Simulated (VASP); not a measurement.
Data:

```
CELL_PARAMETERS angstrom
      1.81219    -3.13880     0.00000
      1.81219     3.13880     0.00000
      0.00000     0.00000     5.40955
ATOMIC_POSITIONS crystal
  Mn 0.00000 0.00000 0.50000
  Mn 0.00000 0.00000 0.00000
  As 0.33333 0.66667 0.25000
  As 0.66667 0.33333 0.75000
```
Starting moments (μB, in the order of the record's atoms Mn Mn As As): 2.8 2.8 -0.1 -0.1.

Level of theory: PBE GGA with D3 dispersion (zero damping), VASP's PBE PAW potentials (set 64) (plane waves; VASP). Numerical set-up: 520 eV cut-off, 11×11×7 Γ-centred mesh, tetrahedra with Blöchl corrections, potentials Mn_pv As.

### Question
Estimate the cell moment, energy per atom (σ→0), band gap (on the k-mesh) with the smallest direct gap where there is one.

### Answer

* **band gap (on the k-mesh)**: none (metal, semimetal or under 0.01 eV)
* **cell moment**: 5.32 μB
* **energy per atom (σ→0)**: -7.349 eV/atom

### Question
Give the moment on each site (PAW-sphere projection).

### Answer

```json
[
 {"site": "Mn1", "moment (μB)": "2.72"},
 {"site": "Mn2", "moment (μB)": "2.72"},
 {"site": "As3", "moment (μB)": "-0.11"},
 {"site": "As4", "moment (μB)": "-0.11"}
]
```

Total energies compare only between runs with the same potentials, cut-off and functional.

The compound is MnAs in the NiAs type structure. It was relaxed first, which changed the volume by -10 %.
